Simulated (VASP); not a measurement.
# Mg2TeS (P-4m2) in VASP: a series of runs

One crystal, Mg2TeS, is run at these levels: LDA; tasks: single point, relaxation of the atoms.

Program: VASP 6.6.1. These are calculated values, not measurements. Logs are shortened: lines on timing, memory, paths and dates and some standing lists are left out, and cuts for length are marked.

### 1 The cell of the first run

The structure is tetragonal, space group P-4m2 (No. 115). The conventional cell has a = 4.228 Å, b = 4.228 Å, c = 5.868 Å, α = 90.00°, β = 90.00°, γ = 90.00°. Around S (site symmetry -4m2) lie 4 Mg at 2.46 Å. Te (site symmetry -4m2) is surrounded by 4 Mg at 2.70 Å. Mg (site symmetry 2mm) has 2 S at 2.46 Å and 2 Te at 2.70 Å as nearest neighbours.

The cell was built by a generator and needn't be a form met in nature.

### 2 Single point, LDA (strain hydro of -0.005, ions relaxed)

INCAR reads:

```
SYSTEM = Mg2TeS
PREC = Accurate
ENCUT = 520
EDIFF = 1E-6
ISMEAR = 0
SIGMA = 0.01
LREAL = .FALSE.
LASPH = .TRUE.
NELM = 80
ALGO = Normal
ISIF = 2
LWAVE = .FALSE.
LCHARG = .TRUE.
LELF = .TRUE.
LVHAR = .TRUE.
NBANDS = 16
```

KPOINTS reads:

```
Automatic mesh
0
G
  6 6 4
  0 0 0
```

POSCAR reads:

```
Mg2TeS
1.0
    4.2281240679      0.0000000000      0.0000000000
    0.0000000000      4.2281240679      0.0000000000
    0.0000000000      0.0000000000      5.8678498235
S Te Mg
1 1 2
Direct
    0.0000000000      0.0000000000      0.0000000000
    0.5000000000      0.5000000000      0.5000000000
    0.0000000000      0.5000000000      0.2133974393
    0.5000000000      0.0000000000      0.7866025607
```

Potentials or basis: VASP PAW LDA potentials, release 64 (S, Te, Mg).

On the command line:

```
$ cat potpaw_LDA.64/S/POTCAR potpaw_LDA.64/Te/POTCAR potpaw_LDA.64/Mg/POTCAR > POTCAR
$ mpirun -np 1 vasp_std > vasp.out
```

OUTCAR:

```text
SYSTEM = Mg2TeS
   PREC = Accurate
   ENCUT = 520
   EDIFF = 1E-6
   ISMEAR = 0
   LREAL = .FALSE.
   LASPH = .TRUE.
   NELM = 80
   ISIF = 2

 ion  position               nearest neighbor table
   1  0.000  0.000  0.000-   3 2.46   4 2.46   3 2.46   4 2.46
   2  0.500  0.500  0.500-   3 2.70   4 2.70   4 2.70   3 2.70
   3  0.000  0.500  0.213-   1 2.46   1 2.46   2 2.70   2 2.70
   4  0.500  0.000  0.787-   1 2.46   1 2.46   2 2.70   2 2.70

  LATTYP: Found a simple tetragonal cell.
 ALAT       =     4.2281240679
 C/A-ratio  =     1.3878140114

  Lattice vectors:

 A1 = (   4.2281240679,   0.0000000000,   0.0000000000)
 A2 = (   0.0000000000,   4.2281240679,   0.0000000000)
 A3 = (   0.0000000000,   0.0000000000,   5.8678498235)

Analysis of symmetry for initial positions (statically):
=====================================================================
 Subroutine PRICEL returns:
 Original cell was already a primitive cell.

 Routine SETGRP: Setting up the symmetry group for a
 simple tetragonal supercell.

 Subroutine GETGRP returns: Found  8 space group operations
 (whereof  8 operations were pure point group operations)
 out of a pool of 16 trial point group operations.

The static configuration has the point symmetry D_2d.

Analysis of symmetry for dynamics (positions and initial velocities):
=====================================================================
 Subroutine PRICEL returns:
 Original cell was already a primitive cell.

 Routine SETGRP: Setting up the symmetry group for a
 simple tetragonal supercell.

 Subroutine GETGRP returns: Found  8 space group operations
 (whereof  8 operations were pure point group operations)
 out of a pool of 16 trial point group operations.

The dynamic configuration has the point symmetry D_2d.

 Subroutine INISYM returns: Found  8 space group operations
 (whereof  8 operations are pure point group operations),
 and found     1 'primitive' translations

----------------------------------------------------------------------------------------

                                     Primitive cell

  volume of cell :     104.8997

  direct lattice vectors                    reciprocal lattice vectors
     4.228124068  0.000000000  0.000000000     0.236511508  0.000000000  0.000000000
     0.000000000  4.228124068  0.000000000     0.000000000  0.236511508  0.000000000
     0.000000000  0.000000000  5.867849824     0.000000000  0.000000000  0.170420176

  length of vectors
     4.228124068  4.228124068  5.867849824     0.236511508  0.236511508  0.170420176

  position of ions in fractional coordinates (direct lattice)
     0.000000000  0.000000000  0.000000000
     0.500000000  0.500000000  0.500000000
     0.000000000  0.500000000  0.213397439
     0.500000000  0.000000000  0.786602561

  ion indices of the primitive-cell ions
   primitive index   ion index
                 1           1
                 2           2
                 3           3
                 4           4

----------------------------------------------------------------------------------------

 KPOINTS: Automatic mesh

Automatic generation of k-mesh.
 Grid dimensions read from file:
 generate k-points for:    6    6    4

 Generating k-lattice:

  Cartesian coordinates                     Fractional coordinates (reciprocal lattice)
     0.039418585  0.000000000  0.000000000     0.166666667  0.000000000  0.000000000
     0.000000000  0.039418585  0.000000000     0.000000000  0.166666667  0.000000000
     0.000000000  0.000000000  0.042605044     0.000000000  0.000000000  0.250000000

  Length of vectors
     0.039418585  0.039418585  0.042605044

  Shift w.r.t. Gamma in fractional coordinates (k-lattice)
     0.000000000  0.000000000  0.000000000

 Subroutine IBZKPT returns following result:
 ===========================================

 Found     30 irreducible k-points:

 Following reciprocal coordinates:
            Coordinates               Weight
  0.000000  0.000000  0.000000      1.000000
  0.166667  0.000000  0.000000      4.000000
  0.333333  0.000000  0.000000      4.000000
  0.500000  0.000000  0.000000      2.000000
  0.166667  0.166667  0.000000      4.000000
  0.333333  0.166667  0.000000      8.000000
[... 16 lines left out ...]
  0.333333  0.000000  0.500000      4.000000
  0.500000  0.000000  0.500000      2.000000
 [... further k-points ...]
   k-points           NKPTS =     30   k-points in BZ     NKDIM =     30   number of bands    NBANDS=     16
   number of dos      NEDOS =    301   number of ions     NIONS =      4
   total plane-waves  NPLWV =  49152
   dimension x,y,z NGX =    32 NGY =   32 NGZ =   48
   dimension x,y,z NGXF=    64 NGYF=   64 NGZF=   96
   ions per type =               1   1   2
   NGX,Y,Z   is equivalent  to a cutoff of  12.58, 12.58, 13.60 a.u.
   NGXF,Y,Z  is equivalent  to a cutoff of  25.16, 25.16, 27.20 a.u.
 SYSTEM =  Mg2TeS
   PREC   = accura    normal or accurate (medium, high low for compatibility)
   ISTART =      0    job   : 0-new  1-cont  2-samecut
   ICHARG =      2    charge: 1-file 2-atom 10-const
   ISPIN  =      1    spin polarized calculation?
   LNONCOLLINEAR =      F non collinear calculations
   LSORBIT =      F    spin-orbit coupling
   LASPH  =      T    aspherical Exc in radial PAW
   ENCUT  =  520.0 eV  38.22 Ry    6.18 a.u.   7.86  7.86 10.91*2*pi/ulx,y,z
   NELM   =     80;   NELMIN=  2; NELMDL= -5     # of ELM steps
   EDIFF  = 0.1E-05   stopping-criterion for ELM
   LREAL  =      F    real-space projection
   EDIFFG = 0.1E-04   stopping-criterion for IOM
   NSW    =      0    number of steps for IOM
   IBRION =     -1    ionic relax: 0-MD 1-quasi-New 2-CG
   NFREE  =      0    steps in history (QN), initial steepest desc. (CG)
   ISIF   =      2    stress and relaxation
   ISYM   =      2    0-nonsym 1-usesym 2-fastsym
   POTIM  = 0.5000    time-step for ionic-motion
   TEBEG  =    0.0;   TEEND  =   0.0 temperature during run
   PSTRESS=    0.0 pullay stress
   NELECT =      16.0000    total number of electrons
   NUPDOWN=      -1.0000    fix difference up-down
   EMIN   =  10.00;   EMAX   =-10.00  energy-range for DOS
   EFERMI =   0.00;   METHOD = LEGACY
   ISMEAR =     0;   SIGMA  =   0.01  broadening in eV -4-tet -1-fermi 0-gaus
   EFERMI_NEDOS =   21; number of points for ismear=-14 and -15
   IALGO  =     38    algorithm
   IMIX   =      4    mixing-type and parameters
     AMIX     =   0.40;   BMIX     =  1.00
     AMIX_MAG =   1.60;   BMIX_MAG =  1.00
  volume/ion in A,a.u.               =      26.22       176.97
  Fermi-wavevector in a.u.,A,eV,Ry     =   0.874695  1.652934 10.409701  0.765091
  Thomas-Fermi vector in A             =   1.994262
   LORBIT       =      0    0 simple, 1 ext, 2 COOP (PROOUT), +10 PAW based schemes
   GGA     = CA    functional components
   LHFCALC =     F    Hartree Fock is set to
   AEXX    =    0.0000 exact exchange contribution
   IVDW    =     0    specifies the selected vdW correction
   LEPSILON=     F    determine dielectric tensor
   LRPA    =     F    only Hartree local field effects (RPA)
 non-spin polarized calculation
 Gauss-broadening in eV      SIGMA  =   0.01
  energy-cutoff  :      520.00
  volume of cell :      104.90
 maximum number of plane-waves:      2864
 NGX is ok and might be reduce to    32
   NGX = 15   NGY = 15   NGZ = 21

 number of electron      16.0000002 magnetization

 Free energy of the ion-electron system (eV)
  ---------------------------------------------------
  ext. energy  EPLUGINS =         0.00000000
  ---------------------------------------------------
  free energy    TOTEN  =       -16.50622009 eV

  energy without entropy =      -16.50622009  energy(sigma->0) =      -16.50622009

 E-fermi :   2.4704     XC(G=0):  -8.6849

 val. band max:        2.4010390159   @ k =   0.5000   0.0000   0.5000
 cond. band min:       3.9998996544   @ k =   0.0000   0.0000   0.0000
 fundamental gap:      1.5988606385
 Fermi energy:         2.4704097783

 k-point     1 :       0.0000    0.0000    0.0000
  band No.  band energies     occupation
      1      -9.6048      2.00000
      2      -7.6183      2.00000
      3      -1.2546      2.00000
      4       0.1470      2.00000
      5       0.1470      2.00000
      6       1.8615      2.00000
[... 8 lines left out ...]
     15      11.2761      0.00000
     16      11.7609      0.00000

 k-point     2 :       0.1667    0.0000    0.0000
  band No.  band energies     occupation
      1      -9.5400      2.00000
      2      -7.5769      2.00000
      3      -1.1080      2.00000
      4      -0.2914      2.00000
      5       0.2204      2.00000
      6       1.3728      2.00000
[... 8 lines left out ...]
     15      10.3021      0.00000
     16      11.1160      0.00000

 k-point     3 :       0.3333    0.0000    0.0000
  band No.  band energies     occupation
      1      -9.4008      2.00000
      2      -7.4960      2.00000
      3      -1.0561      2.00000
      4      -0.5285      2.00000
      5       0.1404      2.00000
      6       0.3823      2.00000
[... 8 lines left out ...]
     15       9.6831      0.00000
     16      10.3195      0.00000

 k-point     4 :       0.5000    0.0000    0.0000
  band No.  band energies     occupation
      1      -9.3255      2.00000
      2      -7.4574      2.00000
      3      -1.2089      2.00000
      4      -0.5420      2.00000
      5       0.0909      2.00000
      6       0.4729      2.00000
[... 8 lines left out ...]
     15       9.5843      0.00000
     16       9.6712      0.00000
[... 324 lines left out ...]
 k-point    22 :       0.1667    0.0000    0.5000
  band No.  band energies     occupation
      1      -9.4670      2.00000
      2      -7.7076      2.00000
      3      -0.8577      2.00000
      4      -0.3181      2.00000
      5       0.3309      2.00000
      6       0.7524      2.00000
[... 8 lines left out ...]
     15       9.0535      0.00000
     16       9.9377      0.00000

 k-point    23 :       0.3333    0.0000    0.5000
  band No.  band energies     occupation
      1      -9.3663      2.00000
      2      -7.5174      2.00000
      3      -1.6145      2.00000
      4      -0.9944      2.00000
      5       0.4329      2.00000
      6       1.2570      2.00000
[... 8 lines left out ...]
     15       8.9926      0.00000
     16      10.5509      0.00000

 k-point    24 :       0.5000    0.0000    0.5000
  band No.  band energies     occupation
      1      -9.3134      2.00000
      2      -7.4121      2.00000
      3      -1.9178      2.00000
      4      -1.3552      2.00000
      5       0.4868      2.00000
      6       1.4307      2.00000
[... 8 lines left out ...]
     15       9.0040      0.00000
     16      10.6163      0.00000

 [... further k-points ...]
[... 5 lines left out ...]
  --------------------------------------------------------------------------------------
  -------------------------------------------------------------------------------------
  Total        0.4076782      0.4076782      0.3789731      0.0000000      0.0000000      0.0000000
  in kB        6.2266383      6.2266383      5.7882141      0.0000000      0.0000000      0.0000000
  external PRESSURE =       6.0804969 kB  Pullay stress =       0.0000000 kB

 VOLUME and BASIS-vectors are now :
 -----------------------------------------------------------------------------
  energy-cutoff  :      520.00
  volume of cell :      104.90
      direct lattice vectors                 reciprocal lattice vectors
     4.228124068  0.000000000  0.000000000     0.236511508  0.000000000  0.000000000
     0.000000000  4.228124068  0.000000000     0.000000000  0.236511508  0.000000000
     0.000000000  0.000000000  5.867849824     0.000000000  0.000000000  0.170420176

 POSITION                                       TOTAL-FORCE (eV/Angst)
 -----------------------------------------------------------------------------------
      0.00000      0.00000      0.00000         0.000000     -0.000000      0.000000
      2.11406      2.11406      2.93392        -0.000000      0.000000      0.000000
      0.00000      2.11406      1.25218        -0.000000     -0.000000     -0.018010
      2.11406      0.00000      4.61567        -0.000000     -0.000000      0.018010
 -----------------------------------------------------------------------------------
    total drift:                                0.000000      0.000000     -0.000000

  FREE ENERGIE OF THE ION-ELECTRON SYSTEM (eV)
  ---------------------------------------------------
  free  energy   TOTEN  =       -16.5062200858 eV

  energy  without entropy=      -16.5062200858  energy(sigma->0) =      -16.50622009
```

Wall time 23 s (1 thread of Intel Xeon 6975P-C (Granite Rapids), shared host); peak memory 0.21 GiB.

Results:

* Free energy: -16.5062 eV
* Pressure: 0.6 GPa
* Largest force: 0.018 eV/Å
* Band gap on the k mesh: 1.60 eV, indirect (least direct gap 1.68 eV)

Forces in eV/Å, atoms in the order of the input:
```
S    0.000  0.000  0.000
Te   0.000  0.000  0.000
Mg   0.000  0.000 -0.018
Mg   0.000  0.000  0.018
```

Caveat: spin-orbit coupling is left out, which moves the levels of the heavy elements.

### 3 Relaxation of the atoms, LDA (strain hydro of -0.005, ions relaxed)

INCAR reads:

```
PREC = Accurate
ENCUT = 520
EDIFF = 1E-6
ISMEAR = 0
SIGMA = 0.01
LREAL = F
LASPH = T
NELM = 80
ALGO = Normal
ISIF = 2
LWAVE = F
LCHARG = F
GGA = CA
IBRION = 2
NSW = 50
EDIFFG = -0.002
```

KPOINTS reads:

```
Automatic mesh
0
Gamma
  6 6 4
```

Changes to POSCAR since step 2:

```diff
@@ -10,3 +10,3 @@
     0.5000000000      0.5000000000      0.5000000000
-    0.0000000000      0.5000000000      0.2133974393
-    0.5000000000      0.0000000000      0.7866025607
+    0.0000000000      0.5000000000      0.2137019230
+    0.5000000000      0.0000000000      0.7862980770
```

Potentials or basis: VASP PAW LDA potentials, release 64 (S, Te, Mg).

On the command line:

```
$ cat potpaw_LDA.64/S/POTCAR potpaw_LDA.64/Te/POTCAR potpaw_LDA.64/Mg/POTCAR > POTCAR
$ mpirun -np 1 vasp_std > vasp.out
```

Run time: 25 s. Hardware: 1 thread of Intel Xeon 6975P-C (Granite Rapids), shared host; peak memory 0.21 GiB.

The run converged. Its results:

| Property | Result |
| --- | --- |
| Free energy | -16.5063 eV |
| Energy gained by relaxing | 0.0 meV/atom |
| Ionic steps | 3 |
| Pressure after relaxing | 0.6 GPa |
| Band gap on the k mesh | 1.59 eV, indirect (least direct gap 1.67 eV) |

Step by step:
```csv
step,energy change (eV),largest force (eV/Å),pressure (GPa)
1,0.0000,0.0332,0.62
2,-0.0001,0.0200,0.61
3,-0.0001,0.0004,0.60
```

Final structure:
```cif
data_structure
_symmetry_space_group_name_H-M 'P 1'
_symmetry_Int_Tables_number 1
_cell_length_a 4.2281
_cell_length_b 4.2281
_cell_length_c 5.8678
_cell_angle_alpha 90.000
_cell_angle_beta 90.000
_cell_angle_gamma 90.000
_cell_volume 104.90
loop_
_atom_site_label
_atom_site_type_symbol
_atom_site_fract_x
_atom_site_fract_y
_atom_site_fract_z
_atom_site_occupancy
S1 S 0.00000 0.00000 0.00000 1
Te1 Te 0.50000 0.50000 0.50000 1
Mg1 Mg 0.00000 0.50000 0.21301 1
Mg2 Mg 0.50000 0.00000 0.78699 1
```

Levels at points of the mesh, in eV from the valence-band top:
| k point | band 6 | band 7 | band 8 | band 9 | band 10 | band 11 |
| --- | --- | --- | --- | --- | --- | --- |
| (0.00, 0.00, 0.00) | -0.55 | -0.08 | -0.08 | 1.59 | 3.30 | 3.72 |
| (0.50, 0.00, 0.00) | -1.94 | -1.93 | -0.07 | 4.19 | 4.40 | 5.34 |
| (0.50, 0.50, 0.00) | -1.64 | -1.64 | -1.38 | 2.09 | 2.91 | 3.86 |
| (0.00, 0.00, 0.50) | -2.13 | -0.38 | -0.38 | 3.50 | 4.40 | 4.52 |
| (0.50, 0.00, 0.50) | -0.98 | -0.86 | 0.00 | 2.89 | 4.11 | 5.43 |
| (0.50, 0.50, 0.50) | -2.38 | -2.28 | -1.97 | 4.41 | 4.47 | 5.82 |

Caveat: spin-orbit coupling is left out, which moves the levels of the heavy elements. A k mesh can miss the band edges.
